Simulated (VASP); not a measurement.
# CAsNH₄: training a force field on the fly along a reaction coordinate

CAsNH₄, molecule in box, 7 atoms in the cell. PBE, machine-learned force field trained on the fly; PAW potentials C, N, As, H (PBE set).

## Input

INCAR.step1:
```
  PREC = Normal
  ENCUT = 400
  EDIFF = 1E-5
  LREAL = False
  ALGO = Fast
  NELMIN = 4
  NELM = 100
  ISYM = 0
  ISMEAR = 0
  SIGMA = 0.05
  LWAVE = False
  LCHARG = False
  IBRION = 0
  ISIF = 2
  TEBEG = 300
  POTIM = 0.7
  RANDOM_SEED = 741458 0 0
  MDALGO = 1
  ANDERSEN_PROB = 0.1
  NSW = 160
  INCREM = 0.0
  ML_LMLFF = True
  ML_MODE = train
  ML_CTIFOR = 1E-6
  ML_WTSIF = 1E-10
  ML_NMDINT = 1
  ML_ICRITERIA = 0
```

INCAR.step2, as INCAR.step1 but for:
```
- TEBEG = 300
- RANDOM_SEED = 741458 0 0
- NSW = 160
- INCREM = 0.0
- ML_CTIFOR = 1E-6
- ML_NMDINT = 1
- ML_ICRITERIA = 0
+ TEBEG = 390
+ RANDOM_SEED = 602187 0 0
+ NSW = 4000
+ INCREM = -0.00058326328
+ ML_CTIFOR = 0.02
+ ML_NMDINT = 2
```

INCAR.step3, as INCAR.step2 but for:
```
- RANDOM_SEED = 602187 0 0
- INCREM = -0.00058326328
+ RANDOM_SEED = 590976 0 0
+ INCREM = 0.00058326328
```

INCAR.step4:
```
  PREC = Normal
  ENCUT = 400
  EDIFF = 1E-5
  LREAL = False
  ALGO = Fast
  NELMIN = 4
  NELM = 100
  ISYM = 0
  ISMEAR = 0
  SIGMA = 0.05
  LWAVE = False
  LCHARG = False
  ML_LMLFF = True
  ML_MODE = refit
  ML_WTSIF = 1E-10
```

INCAR.step5:
```
  PREC = Normal
  ENCUT = 400
  ISYM = 0
  ISMEAR = 0
  SIGMA = 0.05
  LWAVE = False
  LCHARG = False
  ML_LMLFF = True
  ML_MODE = run
  NWRITE = 0
  IBRION = 0
  ISIF = 2
  TEBEG = 300
  POTIM = 0.7
  RANDOM_SEED = 682295 0 0
  MDALGO = 1
  ANDERSEN_PROB = 0.014
  NSW = 3600
  ML_OUTBLOCK = 10
  LBLUEOUT = True
  INCREM = -0.00064807031
```

INCAR.step6:
```
  PREC = Normal
  ENCUT = 400
  ISYM = 0
  ISMEAR = 0
  SIGMA = 0.05
  LWAVE = False
  LCHARG = False
  ML_LMLFF = True
  ML_MODE = run
  NWRITE = 2
  IBRION = -1
  NSW = 0
```

INCAR.step7:
```
  PREC = Normal
  ENCUT = 400
  EDIFF = 1E-5
  LREAL = False
  ALGO = Fast
  NELMIN = 4
  NELM = 100
  ISYM = 0
  ISMEAR = 0
  SIGMA = 0.05
  LWAVE = False
  LCHARG = False
```

KPOINTS:
```
k-points
0
Gamma
  1 1 1
```

ICONST:
```
T 3 6 1 2 0
```

POSCAR.step1:
```
AsH4CN
1.0
    9.5000000000      0.0000000000      0.0000000000
    0.0000000000      8.5000000000      0.0000000000
    0.0000000000      0.0000000000      8.5000000000
C N As H
1 1 1 4
Direct
    0.4174631600      0.5058588200      0.4450941200
    0.4271578900      0.5315764800      0.6108705900
    0.5558842100      0.3685411700      0.5481764600
    0.3215157900      0.4481647000      0.4066705900
    0.4588315700      0.5931411800      0.3639647000
    0.4810842100      0.6314588300      0.6360353000
    0.6784842100      0.4769058900      0.5022705900
```

POSCAR.step6:
```
AsH4CN
   1.00000000000000
     9.5000000000000000    0.0000000000000000    0.0000000000000000
     0.0000000000000000    8.5000000000000000    0.0000000000000000
     0.0000000000000000    0.0000000000000000    8.5000000000000000
  C               N               As              H
     1     1     1     4
Direct
  0.6121714200    0.5458608600    0.4651681800
  0.4620666400    0.5637915200    0.4925617200
  0.5130544500    0.3554760400    0.5635402600
  0.6302037500    0.5343400400    0.3405414400
  0.6885464400    0.6113787100    0.5294875100
  0.4344261400    0.6479744000    0.5713556300
  0.5682329700    0.4033357200    0.7318024900
```

POSCAR.step8:
```
AsH4CN
   1.00000000000000
     9.5000000000000000    0.0000000000000000    0.0000000000000000
     0.0000000000000000    8.5000000000000000    0.0000000000000000
     0.0000000000000000    0.0000000000000000    8.5000000000000000
  C               N               As              H
     1     1     1     4
Direct
  0.6359389400    0.5005443600    0.4549592800
  0.4978549700    0.5613467100    0.4889323000
  0.5009557100    0.3648541800    0.5676128900
  0.6661051200    0.4788280300    0.3299329700
  0.7298031600    0.5514462000    0.5271967100
  0.4494333500    0.6664710600    0.4667346200
  0.5959846900    0.3761805100    0.7176273300
```

Commands (each step's output is kept before the next begins):
```
cat potpaw_PBE.64/C/POTCAR potpaw_PBE.64/N/POTCAR potpaw_PBE.64/As/POTCAR potpaw_PBE.64/H/POTCAR > POTCAR
cp INCAR.step1 INCAR
cp POSCAR.step1 POSCAR
mpirun -np 4 vasp_gam > vasp.out
cp ML_ABN ../ML_AB
cp CONTCAR POSCAR
cp ../ML_AB ML_AB
cp INCAR.step2 INCAR
mpirun -np 4 vasp_gam > vasp.out
cp ML_ABN ../ML_AB
cp CONTCAR POSCAR
cp ../ML_AB ML_AB
cp INCAR.step3 INCAR
mpirun -np 4 vasp_gam > vasp.out
cp ML_ABN ../ML_AB
cp ML_FFN ../ML_FF.bayes
cp CONTCAR POSCAR
cp ../ML_AB ML_AB
cp INCAR.step4 INCAR
mpirun -np 4 vasp_gam > vasp.out
cp ML_FFN ../ML_FF
cp ../ML_FF ML_FF
cp INCAR.step5 INCAR
mpirun -np 4 vasp_gam > vasp.out
cp XDATCAR ../XDATCAR.path
# POSCAR: frame 29 of ../XDATCAR.path
cp INCAR.step6 INCAR
cp POSCAR.step6 POSCAR
mpirun -np 4 vasp_gam > vasp.out
rm ML_AB
# POSCAR: frame 29 of ../XDATCAR.path
cp INCAR.step7 INCAR
mpirun -np 4 vasp_gam > vasp.out
# POSCAR: frame 180 of ../XDATCAR.path
cp INCAR.step6 INCAR
cp POSCAR.step8 POSCAR
mpirun -np 4 vasp_gam > vasp.out
# POSCAR: frame 180 of ../XDATCAR.path
cp INCAR.step7 INCAR
mpirun -np 4 vasp_gam > vasp.out
```

## Result

- Force error of the fit (eV/Å): 0.009
- Energy error of the fit (eV/atom): 0.0002
- DFT steps: 1625

The training runs are MD at 300 to 390 K, 5.7 ps in all.

Reaction coordinate: the dihedral angle of the four atoms in ICONST, zero where N2 lies in the plane of the others.

Between a frame near the start and one halfway, the force field gives 0.675 eV and DFT 0.677 eV.

ICONST:
```
T 3 6 1 2 0
```

ML_LOGFILE.step1:
```
# STATUS This line describes the overall status of each step.
# STATUS
# STATUS nstep ..... MD time step or input structure counter
# STATUS state ..... One-word description of step action
# STATUS             - "accurate"  (1) : Errors are low, force field is used
# STATUS             - "threshold" (2) : Errors exceeded threshold, structure is sampled from ab initio
# STATUS             - "learning"  (3) : Stored configurations are used for training force field
# STATUS             - "critical"  (4) : Errors are high, ab initio sampling and learning is enforced
# STATUS             - "predict"   (5) : Force field is used in prediction mode only, no error checking
# STATUS             - "predfast"  (6) : Prediction mode only, no error checking, no error estimates
# STATUS             - "interval"  (7) : Errors exceeded threshold, but too close to last sampling (ML_NMDINT)
# STATUS is ........ Integer representation of above one-word description (integer in parenthesis)
# STATUS doabin .... Perform ab initio calculation (T/F)
# STATUS iff ....... Force field available (T/F, False after startup hints to possible convergence problems)
[... 34 lines left out ...]
BEEF                  157   7.21286083E-06   7.74057423E-03   3.80272752E-03   1.00000000E-06   4.22961597E-02   3.09692900E-02
BEEF                  158   6.97279604E-06   7.60782130E-03   3.70529405E-03   1.00000000E-06   4.22109093E-02   3.10261496E-02
BEEF                  159   6.74261012E-06   7.40420398E-03   3.61791838E-03   1.00000000E-06   4.26005635E-02   3.08905846E-02
BEEF                  160   7.03845254E-06   7.77022621E-03   3.80042581E-03   1.00000000E-06   4.38250062E-02   3.18735308E-02
ERR                   157   1.09248882E-04   9.84147962E-03   1.55039525E+00
ERR                   158   1.11070028E-04   9.81005182E-03   1.55731041E+00
ERR                   159   1.12156028E-04   9.70072794E-03   1.55797488E+00
ERR                   160   1.10370693E-04   9.75122587E-03   1.55731362E+00
```

ML_LOGFILE.step2:
```
# STATUS This line describes the overall status of each step.
# STATUS
# STATUS nstep ..... MD time step or input structure counter
# STATUS state ..... One-word description of step action
# STATUS             - "accurate"  (1) : Errors are low, force field is used
# STATUS             - "threshold" (2) : Errors exceeded threshold, structure is sampled from ab initio
# STATUS             - "learning"  (3) : Stored configurations are used for training force field
# STATUS             - "critical"  (4) : Errors are high, ab initio sampling and learning is enforced
# STATUS             - "predict"   (5) : Force field is used in prediction mode only, no error checking
# STATUS             - "predfast"  (6) : Prediction mode only, no error checking, no error estimates
# STATUS             - "interval"  (7) : Errors exceeded threshold, but too close to last sampling (ML_NMDINT)
# STATUS is ........ Integer representation of above one-word description (integer in parenthesis)
# STATUS doabin .... Perform ab initio calculation (T/F)
# STATUS iff ....... Force field available (T/F, False after startup hints to possible convergence problems)
[... 34 lines left out ...]
BEEF                 3997   1.43460415E-05   7.36170570E-03   3.60397645E-03   1.02060484E-02   6.45488007E-02   4.33531926E-02
BEEF                 3998   1.46619905E-05   7.41157535E-03   3.65559477E-03   1.02060484E-02   6.40116307E-02   4.32012378E-02
BEEF                 3999   1.52278263E-05   7.92754420E-03   3.83208908E-03   1.02060484E-02   6.37374839E-02   4.33148238E-02
BEEF                 4000   1.58703229E-05   8.44551443E-03   4.01218921E-03   1.02060484E-02   6.35558173E-02   4.35078675E-02
ERR                  3943   2.58771382E-04   1.65205717E-02   1.79015562E+00
ERR                  3953   2.59358875E-04   1.65358607E-02   1.79892130E+00
ERR                  3963   2.59805755E-04   1.65945831E-02   1.79902060E+00
ERR                  3979   2.61687757E-04   1.66093091E-02   1.80821660E+00
```

ML_LOGFILE.step3:
```
# STATUS This line describes the overall status of each step.
# STATUS
# STATUS nstep ..... MD time step or input structure counter
# STATUS state ..... One-word description of step action
# STATUS             - "accurate"  (1) : Errors are low, force field is used
# STATUS             - "threshold" (2) : Errors exceeded threshold, structure is sampled from ab initio
# STATUS             - "learning"  (3) : Stored configurations are used for training force field
# STATUS             - "critical"  (4) : Errors are high, ab initio sampling and learning is enforced
# STATUS             - "predict"   (5) : Force field is used in prediction mode only, no error checking
# STATUS             - "predfast"  (6) : Prediction mode only, no error checking, no error estimates
# STATUS             - "interval"  (7) : Errors exceeded threshold, but too close to last sampling (ML_NMDINT)
# STATUS is ........ Integer representation of above one-word description (integer in parenthesis)
# STATUS doabin .... Perform ab initio calculation (T/F)
# STATUS iff ....... Force field available (T/F, False after startup hints to possible convergence problems)
[... 34 lines left out ...]
BEEF                 3997   3.45491800E-05   8.23439264E-03   4.21956032E-03   2.00000000E-02   8.81656335E-02   4.90792106E-02
BEEF                 3998   3.43523945E-05   8.19639029E-03   4.01293726E-03   2.00000000E-02   8.80301153E-02   4.85068369E-02
BEEF                 3999   3.32747300E-05   7.83048367E-03   3.72209219E-03   2.00000000E-02   8.59067464E-02   4.67852460E-02
BEEF                 4000   3.26267230E-05   7.61915012E-03   3.61684565E-03   2.00000000E-02   8.39866624E-02   4.53559767E-02
ERR                  2968   2.67904301E-04   1.66441808E-02   1.81350730E+00
ERR                  2978   2.64719622E-04   1.66400870E-02   1.79877504E+00
ERR                  3826   2.68260999E-04   1.66859232E-02   1.76003500E+00
ERR                  3908   2.72235582E-04   1.67357378E-02   1.73937663E+00
```

ML_LOGFILE.step4:
```
# STATUS This line describes the overall status of each step.
# STATUS
# STATUS nstep ..... MD time step or input structure counter
# STATUS state ..... One-word description of step action
# STATUS             - "accurate"  (1) : Errors are low, force field is used
# STATUS             - "threshold" (2) : Errors exceeded threshold, structure is sampled from ab initio
# STATUS             - "learning"  (3) : Stored configurations are used for training force field
# STATUS             - "critical"  (4) : Errors are high, ab initio sampling and learning is enforced
# STATUS             - "predict"   (5) : Force field is used in prediction mode only, no error checking
# STATUS             - "predfast"  (6) : Prediction mode only, no error checking, no error estimates
# STATUS             - "interval"  (7) : Errors exceeded threshold, but too close to last sampling (ML_NMDINT)
# STATUS is ........ Integer representation of above one-word description (integer in parenthesis)
# STATUS doabin .... Perform ab initio calculation (T/F)
# STATUS iff ....... Force field available (T/F, False after startup hints to possible convergence problems)
[... 20 lines left out ...]
# BEEF bee_ave_stress ... Bayesian error estimate of stresses (average) (kB)
# BEEF              nstep       bee_energy    bee_max_force    bee_ave_force        threshold   bee_max_stress   bee_ave_stress
# BEEF                  2                3                4                5                6                7                8
# SPRSC This line shows the results of sparsification regarding the number
# SPRSC of reference structures and local reference configurations.
# SPRSC
STATUS                  0  learning  3      T      F         0         0
STATUS                  1  accurate  1      F      T         1         1
SPRSC                   0      1625      1625 C        363       363 N        485       485 As       410       410 H       1521      1521
ERR                     0   1.62494986E-04   8.71769200E-03   1.73027520E+00
```

Limits: the nuclei move classically.

VASP 6.6.1 took 4200 s on 4 cores (Intel Xeon 6975P-C (Granite Rapids)), a shared host.
